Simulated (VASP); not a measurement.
Method: rev-vdW-DF2, VASP's PBE PAW potentials (set 64) (plane waves; VASP). For the first row: Settings: 520 eV cut-off, 9×9×6 Γ-centred mesh, first-order Methfessel-Paxton smearing of 0.10 eV, potentials Ni Sb.

```json
[
 {"system": "NiSb (NiAs type)", "energy (eV/atom)": "-3.0847"},
 {"system": "Ni (fcc)", "energy (eV/atom)": "-3.1551"},
 {"system": "Sb (a7)", "energy (eV/atom)": "-2.4711"}
]
```

The references are the elements' solids at the same level; no temperature or zero-point terms are added.  Spin-orbit coupling is left out; its effect on Sb largely cancels between the compound and the element.

Question: What is the formation energy per atom of NiSb?

Answer: The references average (2×(-3.1551) + 2×(-2.4711))/4 = -2.8131 eV, so the formation energy is -3.0847 − (-2.8131) = -0.272 eV/atom.
